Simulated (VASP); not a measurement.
# LaBi (I-4m2) in VASP: single point with HSE06

Aim: the single point of LaBi with HSE06.

All numbers are computed with VASP 6.6.1; they aren't measurements. Logs are shortened: lines on timing, memory, paths and dates and some standing lists are left out, and cuts for length are marked.

### Step 1. The cell of the first run

Symmetry: I-4m2, No. 119, tetragonal system. The conventional cell has a = 5.224 Å, b = 5.224 Å, c = 7.240 Å, α = 90.00°, β = 90.00°, γ = 90.00°. Within 4.2 Å of La (site symmetry -4m2) lie 4 Bi at 3.18 Å. Bi (site symmetry -4m2) has 4 La at 3.18 Å within 4.2 Å.

### Step 2. Single point, HSE06 (uniaxial z strain -2.0%)

POSCAR reads:

```
LaBi
1.0
    0.0000000000      3.6940207877      3.6201403720
    3.6940207877      0.0000000000      3.6201403720
    3.6940207877      3.6940207877      0.0000000000
La Bi
1 1
Direct
    0.0000000000      0.0000000000      0.0000000000
    0.2500000000      0.2500000000      0.2500000000
```

INCAR.step1 reads:

```
SYSTEM = LaBi
  PREC = Accurate
  ENCUT = 520
  EDIFF = 1E-5
  ISMEAR = 0
  SIGMA = 0.01
  LREAL = .FALSE.
  LASPH = .TRUE.
  NELM = 60
  ALGO = Normal
  ISIF = 2
  LWAVE = .TRUE.
  LCHARG = .FALSE.
  GGA = PE
  NBANDS = 20
```

INCAR.step2 reads:

```
SYSTEM = LaBi
  PREC = Accurate
  ENCUT = 520
  EDIFF = 1E-7
  ISMEAR = 0
  SIGMA = 0.01
  LREAL = .FALSE.
  LASPH = .TRUE.
  NELM = 60
  ALGO = Normal
  ISIF = 2
  LWAVE = .FALSE.
  LCHARG = .FALSE.
  GGA = PE
  LHFCALC = .TRUE.
  HFSCREEN = 0.2079
  PRECFOCK = Normal
  ISTART = 1
  NBANDS = 20
```

KPOINTS reads:

```
Automatic mesh
0
G
  4 4 4
  0 0 0
```

Potentials or basis: VASP PAW PBE potentials, release 64 (La, Bi_d).

The run is started by

```bash
$ cat potpaw_PBE.64/La/POTCAR potpaw_PBE.64/Bi_d/POTCAR > POTCAR
$ cp INCAR.step1 INCAR
$ mpirun -np 1 vasp_std > vasp.out
$ cp INCAR.step2 INCAR
$ mpirun -np 1 vasp_std > vasp.out
```

OUTCAR:

```text
SYSTEM = LaBi
   PREC = Accurate
   ENCUT = 520
   EDIFF = 1E-7
   ISMEAR = 0
   LREAL = .FALSE.
   LASPH = .TRUE.
   NELM = 60
   ISIF = 2
   GGA = PE
   LHFCALC = .TRUE.
   HFSCREEN = 0.2079
   PRECFOCK = Normal
   ISTART = 1

 ion  position               nearest neighbor table
   1  0.000  0.000  0.000-   2 3.18   2 3.18   2 3.18   2 3.18
   2  0.250  0.250  0.250-   1 3.18   1 3.18   1 3.18   1 3.18

  LATTYP: Found a body centered tetragonal cell.
 ALAT       =     5.2241342977
 C/A-ratio  =     1.3859292911

  Lattice vectors:

 A1 = (   0.0000000000,  -3.6940207877,  -3.6201403720)
 A2 = (   0.0000000000,   3.6940207877,  -3.6201403720)
 A3 = (   3.6940207877,   0.0000000000,   3.6201403720)

Analysis of symmetry for initial positions (statically):
=====================================================================
 Subroutine PRICEL returns:
 Original cell was already a primitive cell.

 Routine SETGRP: Setting up the symmetry group for a
 body centered tetragonal supercell.

 Subroutine GETGRP returns: Found  8 space group operations
 (whereof  8 operations were pure point group operations)
 out of a pool of 16 trial point group operations.

The static configuration has the point symmetry D_2d.

Analysis of symmetry for dynamics (positions and initial velocities):
=====================================================================
 Subroutine PRICEL returns:
 Original cell was already a primitive cell.

 Routine SETGRP: Setting up the symmetry group for a
 body centered tetragonal supercell.

 Subroutine GETGRP returns: Found  8 space group operations
 (whereof  8 operations were pure point group operations)
 out of a pool of 16 trial point group operations.

The dynamic configuration has the point symmetry D_2d.

 Subroutine INISYM returns: Found  8 space group operations
 (whereof  8 operations are pure point group operations),
 and found     1 'primitive' translations

----------------------------------------------------------------------------------------

                                     Primitive cell

  volume of cell :      98.7993

  direct lattice vectors                    reciprocal lattice vectors
     0.000000000  3.694020788  3.620140372    -0.135353867  0.135353867  0.138116191
     3.694020788  0.000000000  3.620140372     0.135353867 -0.135353867  0.138116191
     3.694020788  3.694020788  0.000000000     0.135353867  0.135353867 -0.138116191

  length of vectors
     5.172156793  5.172156793  5.224134298     0.236045379  0.236045379  0.236045379

  position of ions in fractional coordinates (direct lattice)
     0.000000000  0.000000000  0.000000000
     0.250000000  0.250000000  0.250000000

  ion indices of the primitive-cell ions
   primitive index   ion index
                 1           1
                 2           2

----------------------------------------------------------------------------------------

 KPOINTS: Automatic mesh

Automatic generation of k-mesh.
 Grid dimensions read from file:
 generate k-points for:    4    4    4

 Generating k-lattice:

  Cartesian coordinates                     Fractional coordinates (reciprocal lattice)
    -0.033838467  0.033838467  0.034529048     0.250000000  0.000000000  0.000000000
     0.033838467 -0.033838467  0.034529048     0.000000000  0.250000000  0.000000000
     0.033838467  0.033838467 -0.034529048    -0.000000000 -0.000000000  0.250000000

  Length of vectors
     0.059011345  0.059011345  0.059011345

  Shift w.r.t. Gamma in fractional coordinates (k-lattice)
     0.000000000  0.000000000  0.000000000

 Subroutine IBZKPT returns following result:
 ===========================================

 Found     13 irreducible k-points:

 Following reciprocal coordinates:
            Coordinates               Weight
  0.000000  0.000000  0.000000      1.000000
  0.250000  0.000000  0.000000      8.000000
  0.500000  0.000000  0.000000      4.000000
  0.250000  0.250000  0.000000      2.000000
  0.500000  0.250000  0.000000      8.000000
 -0.250000  0.250000  0.000000      4.000000
  0.500000  0.500000  0.000000      1.000000
  0.250000  0.000000  0.250000      4.000000
  0.500000  0.000000  0.250000     16.000000
 -0.250000  0.000000  0.250000      8.000000
 -0.250000  0.500000  0.250000      4.000000
  0.500000  0.000000  0.500000      2.000000
 -0.250000  0.250000  0.500000      2.000000
   k-points           NKPTS =     13   k-points in BZ     NKDIM =     64   number of bands    NBANDS=     20
   number of dos      NEDOS =    301   number of ions     NIONS =      2
   total plane-waves  NPLWV =  64000
   dimension x,y,z NGX =    40 NGY =   40 NGZ =   40
   dimension x,y,z NGXF=    80 NGYF=   80 NGZF=   80
   ions per type =               1   1
   NGX,Y,Z   is equivalent  to a cutoff of  12.86, 12.86, 12.73 a.u.
   NGXF,Y,Z  is equivalent  to a cutoff of  25.71, 25.71, 25.46 a.u.
 SYSTEM =  LaBi
   PREC   = accura    normal or accurate (medium, high low for compatibility)
   ISTART =      1    job   : 0-new  1-cont  2-samecut
   ICHARG =      0    charge: 1-file 2-atom 10-const
   ISPIN  =      1    spin polarized calculation?
   LNONCOLLINEAR =      F non collinear calculations
   LSORBIT =      F    spin-orbit coupling
   LASPH  =      T    aspherical Exc in radial PAW
   ENCUT  =  520.0 eV  38.22 Ry    6.18 a.u.   9.62  9.62  9.71*2*pi/ulx,y,z
   NELM   =     60;   NELMIN=  2; NELMDL=  0     # of ELM steps
   EDIFF  = 0.1E-06   stopping-criterion for ELM
   LREAL  =      F    real-space projection
   EDIFFG = 0.1E-05   stopping-criterion for IOM
   NSW    =      0    number of steps for IOM
   IBRION =     -1    ionic relax: 0-MD 1-quasi-New 2-CG
   NFREE  =      0    steps in history (QN), initial steepest desc. (CG)
   ISIF   =      2    stress and relaxation
   ISYM   =      3    0-nonsym 1-usesym 2-fastsym
   POTIM  = 0.5000    time-step for ionic-motion
   TEBEG  =    0.0;   TEEND  =   0.0 temperature during run
   PSTRESS=    0.0 pullay stress
   NELECT =      26.0000    total number of electrons
   NUPDOWN=      -1.0000    fix difference up-down
   EMIN   =  10.00;   EMAX   =-10.00  energy-range for DOS
   EFERMI =   0.00;   METHOD = LEGACY
   ISMEAR =     0;   SIGMA  =   0.01  broadening in eV -4-tet -1-fermi 0-gaus
   EFERMI_NEDOS =   21; number of points for ismear=-14 and -15
   IALGO  =     38    algorithm
   IMIX   =      1    mixing-type and parameters
     AMIX     =   0.40;   BMIX     =  1.00
     AMIX_MAG =   1.60;   BMIX_MAG =  1.00
  volume/ion in A,a.u.               =      49.40       333.37
  Fermi-wavevector in a.u.,A,eV,Ry     =   1.049094  1.982501 14.974561  1.100599
  Thomas-Fermi vector in A             =   2.184043
   LORBIT       =      0    0 simple, 1 ext, 2 COOP (PROOUT), +10 PAW based schemes
   GGA     = PE    functional components
   LHFCALC =     T    Hartree Fock is set to
   PRECFOCK=normal    Normal, Fast or Accurate (Low or Medium for compatibility)
   ENCUT4O =  -1.0   cutoff for four orbital integrals eV
   NKREDX  =     1    reduce k-point grid by
   NKREDY  =     1    reduce k-point grid by
   NKREDZ  =     1    reduce k-point grid by
   AEXX    =    0.2500 exact exchange contribution
   HFSCREEN=    0.2079 screening length (either q_TF or 0.3 A-1)
   HFSCREENC=   0.2079 screening length for correlation (either q_TF or 0.3 A-1)
   ENCUTFOCK=  -1.0 apply spherical cutoff to Coloumb kernel
   IVDW    =     0    specifies the selected vdW correction
   LEPSILON=     F    determine dielectric tensor
   LRPA    =     F    only Hartree local field effects (RPA)
 non-spin polarized calculation
 Gauss-broadening in eV      SIGMA  =   0.01
  energy-cutoff  :      520.00
  volume of cell :       98.80
 maximum number of plane-waves:      2693
 NGX is ok and might be reduce to    40
  NGX = 30; NGY = 30; NGZ = 30

 number of electron      26.0000001 magnetization

 Free energy of the ion-electron system (eV)
  ---------------------------------------------------
  ext. energy  EPLUGINS =         0.00000000
  ---------------------------------------------------
  free energy    TOTEN  =       -11.05704738 eV

  energy without entropy =      -11.05704738  energy(sigma->0) =      -11.05704738

 E-fermi :   3.2871     XC(G=0):  -6.6539

 val. band max:        3.2392164987   @ k =  -0.2500   0.2500   0.5000
 cond. band min:       4.9259749099   @ k =  -0.2500   0.2500   0.5000
 fundamental gap:      1.6867584112
 Fermi energy:         3.2871029020

 k-point     1 :       0.0000    0.0000    0.0000
  band No.  band energies     occupation
      1     -32.0749      2.00000
      2     -19.4306      2.00000
      3     -19.4290      2.00000
      4     -19.4290      2.00000
      5     -19.3771      2.00000
      6     -19.3763      2.00000
[... 12 lines left out ...]
     19       7.4417      0.00000
     20       7.6673      0.00000

 k-point     2 :       0.2500    0.0000    0.0000
  band No.  band energies     occupation
      1     -32.0729      2.00000
      2     -19.4269      2.00000
      3     -19.4257      2.00000
      4     -19.4149      2.00000
      5     -19.3771      2.00000
      6     -19.3764      2.00000
[... 12 lines left out ...]
     19       7.5986      0.00000
     20       7.6720      0.00000

 k-point     3 :       0.5000    0.0000    0.0000
  band No.  band energies     occupation
      1     -32.0709      2.00000
      2     -19.4237      2.00000
      3     -19.4226      2.00000
      4     -19.4000      2.00000
      5     -19.3770      2.00000
      6     -19.3764      2.00000
[... 12 lines left out ...]
     19       7.2368      0.00000
     20       7.6763      0.00000

 k-point     4 :       0.2500    0.2500    0.0000
  band No.  band energies     occupation
      1     -32.0722      2.00000
      2     -19.4224      2.00000
      3     -19.4224      2.00000
      4     -19.4153      2.00000
      5     -19.3777      2.00000
      6     -19.3761      2.00000
[... 176 lines left out ...]
 k-point    12 :       0.5000    0.0000    0.5000
  band No.  band energies     occupation
      1     -32.0696      2.00000
      2     -19.4183      2.00000
      3     -19.4150      2.00000
      4     -19.3977      2.00000
      5     -19.3801      2.00000
      6     -19.3748      2.00000
[... 12 lines left out ...]
     19       7.4738      0.00000
     20       7.6621      0.00000

 k-point    13 :      -0.2500    0.2500    0.5000
  band No.  band energies     occupation
      1     -32.0696      2.00000
      2     -19.4188      2.00000
      3     -19.4171      2.00000
      4     -19.3956      2.00000
      5     -19.3786      2.00000
      6     -19.3758      2.00000
[... 12 lines left out ...]
     19       7.5836      0.00000
     20       7.6523      0.00000

------------------------ aborting loop because EDIFF is reached ----------------------------------------

  FORCE on cell =-STRESS in cart. coord.  units (eV):
  Direction    XX          YY          ZZ          XY          YZ          ZX
  --------------------------------------------------------------------------------------
  -------------------------------------------------------------------------------------
  Total        0.2935509      0.2935509      0.2955193      0.0000000      0.0000000      0.0000000
  in kB        4.7603615      4.7603615      4.7922815      0.0000000      0.0000000      0.0000000
  external PRESSURE =       4.7710015 kB  Pullay stress =       0.0000000 kB

 VOLUME and BASIS-vectors are now :
 -----------------------------------------------------------------------------
  energy-cutoff  :      520.00
  volume of cell :       98.80
      direct lattice vectors                 reciprocal lattice vectors
     0.000000000  3.694020788  3.620140372    -0.135353867  0.135353867  0.138116191
     3.694020788  0.000000000  3.620140372     0.135353867 -0.135353867  0.138116191
     3.694020788  3.694020788  0.000000000     0.135353867  0.135353867 -0.138116191

 POSITION                                       TOTAL-FORCE (eV/Angst)
 -----------------------------------------------------------------------------------
      0.00000      0.00000      0.00000         0.000000      0.000000      0.000000
      1.84701      1.84701      1.81007        -0.000000     -0.000000     -0.000000
 -----------------------------------------------------------------------------------
    total drift:                               -0.000007      0.000009      0.000010

  FREE ENERGIE OF THE ION-ELECTRON SYSTEM (eV)
  ---------------------------------------------------
  free  energy   TOTEN  =       -11.0570473754 eV

  energy  without entropy=      -11.0570473754  energy(sigma->0) =      -11.05704738
```

Wall time 1.6 h (1 thread of Intel Xeon 8259CL, shared host); peak memory 0.37 GiB.

Results:

| Item | Value |
| --- | --- |
| Free energy | -11.0570 eV |
| Pressure | 0.5 GPa |
| Band gap on the k mesh | 1.69 eV |

Levels at points of the mesh, in eV from the valence-band top:
| k point | band 9 | band 10 | band 11 | band 12 | band 13 | band 14 | band 15 | band 16 | band 17 | band 18 |
| --- | --- | --- | --- | --- | --- | --- | --- | --- | --- | --- |
| (0.00, 0.00, 0.00) | -17.79 | -10.25 | -1.04 | -1.04 | -1.01 | 2.07 | 3.01 | 3.12 | 4.17 | 4.17 |
| (0.50, 0.00, 0.00) | -17.82 | -9.83 | -1.44 | -0.70 | -0.64 | 3.09 | 3.30 | 3.31 | 3.71 | 3.99 |
| (0.50, 0.50, 0.00) | -17.86 | -9.70 | -1.88 | -0.08 | -0.08 | 1.78 | 3.28 | 3.76 | 3.76 | 4.22 |
| (0.50, 0.00, 0.50) | -17.85 | -9.69 | -1.91 | -0.05 | -0.01 | 1.73 | 3.24 | 3.75 | 3.75 | 3.89 |

Caveat: the cell differs from its parent crystal (uniaxial z strain -2.0%); the structure was generated, so it needn't be the stable form of LaBi; the PAW data sets were made with another functional, which shifts forces and pressure a little; spin-orbit coupling is left out, which moves the levels of the heavy elements. A k mesh can miss the band edges.
